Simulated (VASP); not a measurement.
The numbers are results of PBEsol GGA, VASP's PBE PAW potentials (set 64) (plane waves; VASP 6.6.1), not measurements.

VASP input:

INCAR:
```
! general
SYSTEM = CaB6
PREC   = Accurate
ENCUT  = 520   ! plane-wave cut-off (eV)
LREAL  = .FALSE.
LASPH  = .TRUE.

! electronic loop
EDIFF  = 1E-7   ! SCF stop (eV)
NELM   = 100
ALGO   = Normal

! smearing
ISMEAR = -5   ! tetrahedra, Bloechl

! functional
GGA    = PS   ! PBEsol

! ions
ISIF   = 2   ! forces and stress, cell fixed

! output
LWAVE  = .FALSE.
LCHARG = .TRUE.
LORBIT = 11   ! lm-projected
NEDOS  = 601
```

File POSCAR:
```
CaB6
1
    4.1264102205     0.0000000000     0.0000000000
    0.0000000000     4.1264102205     0.0000000000
    0.0000000000     0.0000000000     4.1264102205
Ca B
1 6
Direct
  0.0000000000   0.0000000000   0.0000000000
  0.7990154121   0.5000000000   0.5000000000
  0.5000000000   0.2009845879   0.5000000000
  0.5000000000   0.7990154121   0.5000000000
  0.2009845879   0.5000000000   0.5000000000
  0.5000000000   0.5000000000   0.7990154121
  0.5000000000   0.5000000000   0.2009845879
```

**KPOINTS**
```
Automatic mesh
0
G
6 6 6
```

POTCAR, in this order: Ca_sv B (PBE.64 set). Program: vasp_std.

Problem. Predict the energy per atom (σ→0), largest force.

Solution. 
| Property | Result |
|---|---|
| energy per atom (σ→0) | -6.729 eV/atom |
| largest force | 0.115 eV/Å |

**OSZICAR**
```
...
DAV:  10    -0.471060515755E+02   -0.83075E-03   -0.17231E-02  1182   0.651E-01    0.119E-01
DAV:  11    -0.471058692430E+02    0.18233E-03   -0.13315E-03  1006   0.243E-01    0.533E-02
DAV:  12    -0.471058316820E+02    0.37561E-04   -0.20076E-04   986   0.930E-02    0.181E-02
DAV:  13    -0.471058303825E+02    0.12995E-05   -0.61575E-05   986   0.486E-02    0.513E-03
DAV:  14    -0.471058301624E+02    0.22008E-06   -0.44555E-06   876   0.144E-02    0.256E-03
DAV:  15    -0.471058297614E+02    0.40100E-06   -0.68237E-07  1060   0.563E-03    0.833E-04
DAV:  16    -0.471058297840E+02   -0.22564E-07   -0.87497E-08   774   0.180E-03
   1 F= -.47105830E+02 E0= -.47105830E+02  d E =0.000000E+00
```

The compound is CaB6 in the cab6 structure. It was relaxed first, but not fully: the boron atoms still feel forces of 0.115 eV/Å in this static run.
